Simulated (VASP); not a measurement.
# Hf3WO9 in VASP: single point with PBE

Aim: the single point of Hf3WO9 with PBE.

All numbers are computed with VASP 6.6.1; they aren't measurements. Logs are shortened: lines on timing, memory, paths and dates and some standing lists are left out, and cuts for length are marked.

## Step 1: The cell of the first run

The cell holds a disordered packing, 26 atoms: a = 7.449 Å, b = 6.392 Å, c = 8.489 Å, α = 88.96°, β = 86.79°, γ = 89.73°.

## Step 2: Single point, PBE

The input, INCAR:

```
ALGO = Normal
EDIFF = 1E-6
ENCUT = 520
GGA = PE
GGA_COMPAT = False
ISIF = 2
ISMEAR = 0
ISYM = -1
LASPH = True
LCHARG = True
LELF = True
LREAL = Auto
LVHAR = True
LWAVE = False
NBANDS = 117
NELM = 120
PREC = Accurate
SIGMA = 0.1
```

The input, KPOINTS:

```
explicit points
1
Reciprocal
  0.25000000   0.25000000   0.25000000 1
```

The input, POSCAR:

```
Hf3WO9
1.0
    7.4459379981      0.0162484237      0.2181533166
    0.0145648055      6.3918701530      0.0495912451
    0.2261247901      0.0872085714      8.4856103526
W O Hf
2 18 6
Direct
    0.1710511460      0.1401348643      0.1114619884
    0.5885025250      0.7846005364      0.6571185771
    0.7173083347      0.3985088005      0.2549148033
    0.7182819536      0.3158824196      0.8496674686
    0.0209665523      0.5502697808      0.9182411312
    0.7240718560      0.7322962302      0.8280809783
   -0.0514902681      0.1957104791      1.0728593754
    0.3263321572      0.2565120085      0.9378756918
    0.2080636226      0.8822332458      0.0295075169
    0.0601009304      0.7333194666      0.5874215689
    0.2529499687      0.4112961364      0.2027069326
    0.6909164893      0.0312343504      0.6042283701
    0.3839097262      0.9637684366      0.7285407898
    0.1622260815      0.0336610251      0.3127712994
    1.0611623200      0.2286983501      0.6341115276
    0.4440729214      0.7646539309      0.4608156523
    0.4039212003      0.2683699724      0.4970554813
    0.6949960357      0.5289201807      0.5675829207
    0.5237340273      0.6344960480      0.0936676134
    0.4075444830      0.5688740874      0.7624373241
    0.5020613776      0.2635049995      0.7177802937
    0.2916804242      0.5879611482     -0.0166632623
    0.7694748397      0.4891468406      0.0312724947
    0.2021111624     -0.0094017910      0.5421476087
    0.4820671228      0.4944605217      0.3361027940
    0.9395701781      0.4900979033      0.6898995849
```

Potentials or basis: VASP PAW PBE potentials, release 64 (W_sv, O, Hf_pv).

Command:

```
cat potpaw_PBE.64/W_sv/POTCAR potpaw_PBE.64/O/POTCAR potpaw_PBE.64/Hf_pv/POTCAR > POTCAR
mpirun -np 1 vasp_std > vasp.out
```

OUTCAR:

```text
EDIFF = 1E-6
   ENCUT = 520
   GGA = PE
   ISIF = 2
   ISMEAR = 0
   ISYM = -1
   LASPH = True
   LREAL = Auto
   NELM = 120
   PREC = Accurate

 ion  position               nearest neighbor table
   1  0.171  0.140  0.111-   7 1.74   9 1.81  14 1.83   8 1.96  11 2.02  22 3.16
   2  0.589  0.785  0.657-  12 1.79   6 1.84  18 1.96  13 1.98  16 2.04  20 2.09  21 3.17  26 3.24
                            24 3.35  21 3.42  25 3.45  22 3.65
   3  0.717  0.399  0.255-  25 1.95  23 1.99
   4  0.718  0.316  0.850-  23 1.97  21 2.04  26 2.35
   5  0.021  0.550  0.918-  23 2.09  26 2.11  22 2.14
   6  0.724  0.732  0.828-   2 1.84  23 2.34  26 2.49
   7  0.949  0.196  0.073-   1 1.74  23 2.33
   8  0.326  0.257  0.938-   1 1.96  22 2.17  21 2.22
   9  0.208  0.882  0.030-   1 1.81  22 2.02
  10  0.060  0.733  0.587-  26 1.96  24 1.98
  11  0.253  0.411  0.203-   1 2.02  22 2.17  25 2.17
  12  0.691  0.031  0.604-   2 1.79  21 2.23
  13  0.384  0.964  0.729-   2 1.98  21 2.11  24 2.14
  14  0.162  0.034  0.313-   1 1.83  24 2.00
  15  0.061  0.229  0.634-  26 1.95  24 1.99
  16  0.444  0.765  0.461-   2 2.04  25 2.05  24 2.38
  17  0.404  0.268  0.497-  25 2.04  21 2.05  24 2.34
  18  0.695  0.529  0.568-   2 1.96  26 2.16  21 2.51  25 2.61
  19  0.524  0.634  0.094-  22 2.04  23 2.09  25 2.24
  20  0.408  0.569  0.762-  22 2.03   2 2.09  21 2.11
  21  0.502  0.264  0.718-   4 2.04  17 2.05  20 2.11  13 2.11   8 2.22  12 2.23  18 2.51   2 3.17
                            24 3.28  22 3.40   2 3.42  25 3.55  26 3.57  23 3.73
  22  0.292  0.588  0.983-   9 2.02  20 2.03  19 2.04   5 2.14  11 2.17   8 2.17   1 3.16  21 3.40
                            25 3.43   2 3.65  23 3.66  26 3.78
  23  0.769  0.489  0.031-   4 1.97   3 1.99   5 2.09  19 2.09   7 2.33   6 2.34  26 3.10  25 3.27
                            22 3.66  21 3.73
  24  0.202  0.991  0.542-  10 1.98  15 1.99  14 2.00  13 2.14  17 2.34  16 2.38  21 3.28   2 3.35

  25  0.482  0.494  0.336-   3 1.95  17 2.04  16 2.05  11 2.17  19 2.24  18 2.61  23 3.27  22 3.43
                             2 3.45  21 3.55
  26  0.940  0.490  0.690-  15 1.95  10 1.96   5 2.11  18 2.16   4 2.35   6 2.49  23 3.10   2 3.24
                            21 3.57  22 3.78

IMPORTANT INFORMATION: All symmetrisations will be switched off!
NOSYMM: (Re-)initialisation of all symmetry stuff for point group C_1.

----------------------------------------------------------------------------------------

                                     Primitive cell

  volume of cell :     403.5106

  direct lattice vectors                    reciprocal lattice vectors
     7.445937998  0.016248424  0.218153317     0.134406875 -0.000278499 -0.003578816
     0.014564805  6.391870153  0.049591245    -0.000294547  0.156461821 -0.001600145
     0.226124790  0.087208571  8.485610353    -0.003453694 -0.000907228  0.117947919

  length of vectors
     7.449150794  6.392079120  8.489070668     0.134454801  0.156470280  0.118001961

  position of ions in fractional coordinates (direct lattice)
     0.171051146  0.140134864  0.111461988
     0.588502525  0.784600536  0.657118577
     0.717308335  0.398508800  0.254914803
     0.718281954  0.315882420  0.849667469
     0.020966552  0.550269781  0.918241131
     0.724071856  0.732296230  0.828080978
[... 18 lines left out ...]
     0.482067123  0.494460522  0.336102794
     0.939570178  0.490097903  0.689899585

  ion indices of the primitive-cell ions
   primitive index   ion index
                 1           1
                 2           2
                 3           3
                 4           4
                 5           5
                 6           6
[... 18 lines left out ...]
                25          25
                26          26

----------------------------------------------------------------------------------------

 KPOINTS: explicit points

Read explicit list of k-points.

 Found      1 k-points:

 Following reciprocal coordinates:
            Coordinates               Weight
  0.250000  0.250000  0.250000      1.000000
   k-points           NKPTS =      1   k-points in BZ     NKDIM =      1   number of bands    NBANDS=    117
   number of dos      NEDOS =    301   number of ions     NIONS =     26
   total plane-waves  NPLWV = 172032
   dimension x,y,z NGX =    56 NGY =   48 NGZ =   64
   dimension x,y,z NGXF=   112 NGYF=   96 NGZF=  128
   ions per type =               2  18   6
   NGX,Y,Z   is equivalent  to a cutoff of  12.50, 12.48, 12.53 a.u.
   NGXF,Y,Z  is equivalent  to a cutoff of  25.00, 24.97, 25.07 a.u.
 SYSTEM =  unknown system
   PREC   = accura    normal or accurate (medium, high low for compatibility)
   ISTART =      0    job   : 0-new  1-cont  2-samecut
   ICHARG =      2    charge: 1-file 2-atom 10-const
   ISPIN  =      1    spin polarized calculation?
   LNONCOLLINEAR =      F non collinear calculations
   LSORBIT =      F    spin-orbit coupling
   LASPH  =      T    aspherical Exc in radial PAW
   ENCUT  =  520.0 eV  38.22 Ry    6.18 a.u.  13.85 11.89 15.78*2*pi/ulx,y,z
   NELM   =    120;   NELMIN=  2; NELMDL= -5     # of ELM steps
   EDIFF  = 0.1E-05   stopping-criterion for ELM
   LREAL  =      T    real-space projection
   EDIFFG = 0.1E-04   stopping-criterion for IOM
   NSW    =      0    number of steps for IOM
   IBRION =     -1    ionic relax: 0-MD 1-quasi-New 2-CG
   NFREE  =      0    steps in history (QN), initial steepest desc. (CG)
   ISIF   =      2    stress and relaxation
   ISYM   =     -1    0-nonsym 1-usesym 2-fastsym
   POTIM  = 0.5000    time-step for ionic-motion
   TEBEG  =    0.0;   TEEND  =   0.0 temperature during run
   PSTRESS=    0.0 pullay stress
   NELECT =     196.0000    total number of electrons
   NUPDOWN=      -1.0000    fix difference up-down
   EMIN   =  10.00;   EMAX   =-10.00  energy-range for DOS
   EFERMI =   0.00;   METHOD = LEGACY
   ISMEAR =     0;   SIGMA  =   0.10  broadening in eV -4-tet -1-fermi 0-gaus
   EFERMI_NEDOS =   21; number of points for ismear=-14 and -15
   IALGO  =     38    algorithm
   IMIX   =      4    mixing-type and parameters
     AMIX     =   0.40;   BMIX     =  1.00
     AMIX_MAG =   1.60;   BMIX_MAG =  1.00
  volume/ion in A,a.u.               =      15.52       104.73
  Fermi-wavevector in a.u.,A,eV,Ry     =   1.286891  2.431872 22.532464  1.656089
  Thomas-Fermi vector in A             =   2.418939
   LORBIT       =      0    0 simple, 1 ext, 2 COOP (PROOUT), +10 PAW based schemes
   GGA     = PE    functional components
   LHFCALC =     F    Hartree Fock is set to
   AEXX    =    0.0000 exact exchange contribution
   IVDW    =     0    specifies the selected vdW correction
   LEPSILON=     F    determine dielectric tensor
   LRPA    =     F    only Hartree local field effects (RPA)
 non-spin polarized calculation
 Gauss-broadening in eV      SIGMA  =   0.10
  energy-cutoff  :      520.00
  volume of cell :      403.51
 maximum number of plane-waves:     10868
 NGX is ok and might be reduce to    56
   NGX = 27   NGY = 23   NGZ = 31

 number of electron     196.0000005 magnetization

 Free energy of the ion-electron system (eV)
  ---------------------------------------------------
  ext. energy  EPLUGINS =         0.00000000
  ---------------------------------------------------
  free energy    TOTEN  =      -251.23767197 eV

  energy without entropy =     -251.23767197  energy(sigma->0) =     -251.23767197

 E-fermi :   1.1716     XC(G=0):  -9.3091

 val. band max:        0.4844343290   @ k =   0.2500   0.2500   0.2500
 cond. band min:       3.6104255781   @ k =   0.2500   0.2500   0.2500
 fundamental gap:      3.1259912490
 Fermi energy:         1.1715861172

 k-point     1 :       0.2500    0.2500    0.2500
  band No.  band energies     occupation
      1     -73.9553      2.00000
      2     -73.8484      2.00000
      3     -38.2912      2.00000
      4     -38.2542      2.00000
      5     -38.2070      2.00000
      6     -38.1654      2.00000
[... 102 lines left out ...]
    109       5.8710      0.00000
    110       5.9407      0.00000
 [bands above 110 left out]

------------------------ aborting loop because EDIFF is reached ----------------------------------------

  FORCE on cell =-STRESS in cart. coord.  units (eV):
  Direction    XX          YY          ZZ          XY          YZ          ZX
  --------------------------------------------------------------------------------------
  -------------------------------------------------------------------------------------
  Total       -1.8018290     -1.8002363     -2.2327587      0.0425739     -0.1349240      0.2820296
  in kB       -7.1543346     -7.1480104     -8.8653821      0.1690436     -0.5357287      1.1198254
  external PRESSURE =      -7.7225757 kB  Pullay stress =       0.0000000 kB

 VOLUME and BASIS-vectors are now :
 -----------------------------------------------------------------------------
  energy-cutoff  :      520.00
  volume of cell :      403.51
      direct lattice vectors                 reciprocal lattice vectors
     7.445937998  0.016248424  0.218153317     0.134406875 -0.000278499 -0.003578816
     0.014564805  6.391870153  0.049591245    -0.000294547  0.156461821 -0.001600145
     0.226124790  0.087208571  8.485610353    -0.003453694 -0.000907228  0.117947919

 POSITION                                       TOTAL-FORCE (eV/Angst)
 -----------------------------------------------------------------------------------
      1.30088      0.90822      0.99009         0.345146      0.125606      0.015851
      4.54197      5.08193      5.74335        -0.198718     -0.207171     -0.073037
      5.40448      2.58110      2.33935        -0.086359      0.074760     -0.080876
      5.54501      2.10485      7.38231        -0.037385      0.088045     -0.016759
      0.37177      3.59767      7.82370        -0.016218     -0.043048     -0.029203
      5.58931      4.76472      7.22105         0.199147     -0.114541      0.255902
[... 18 lines left out ...]
      3.67264      3.19767      2.98172        -0.006079     -0.012125     -0.016143
      7.15912      3.20807      6.08349        -0.025084      0.014208      0.051181
 -----------------------------------------------------------------------------------
    total drift:                               -0.008426     -0.005692     -0.012701

  FREE ENERGIE OF THE ION-ELECTRON SYSTEM (eV)
  ---------------------------------------------------
  free  energy   TOTEN  =      -251.2376719723 eV

  energy  without entropy=     -251.2376719723  energy(sigma->0) =     -251.23767197
```

Wall time 1.7 min (1 thread of Intel Xeon Platinum 8375C at 2.90GHz (Ice Lake), shared host); peak memory 0.42 GiB.

Results:

```
Free energy   : -251.2377 eV
Pressure      : -0.8 GPa
Largest force : 0.557 eV/Å
```

Forces on the atoms (eV/Å):
```
W    0.345  0.126  0.016
W   -0.199 -0.207 -0.073
O   -0.086  0.075 -0.081
O   -0.037  0.088 -0.017
O   -0.016 -0.043 -0.029
O    0.199 -0.115  0.256
O   -0.518  0.162 -0.122
O    0.135  0.174 -0.179
O    0.086 -0.433 -0.142
O    0.008  0.008  0.041
O    0.125  0.190  0.013
O    0.110  0.403 -0.049
O   -0.134  0.209 -0.040
O    0.017 -0.125  0.427
O    0.009  0.014 -0.018
O   -0.105 -0.066 -0.132
O    0.038  0.039  0.052
O    0.133 -0.175 -0.006
O   -0.019 -0.124 -0.001
O   -0.049 -0.158  0.133
Hf  -0.017  0.019 -0.007
Hf   0.005 -0.036  0.004
Hf  -0.023 -0.046 -0.076
Hf   0.025  0.020 -0.005
Hf  -0.006 -0.012 -0.016
Hf  -0.025  0.014  0.051
```

Caveat: spin-orbit coupling is left out, which moves the levels of the heavy elements.
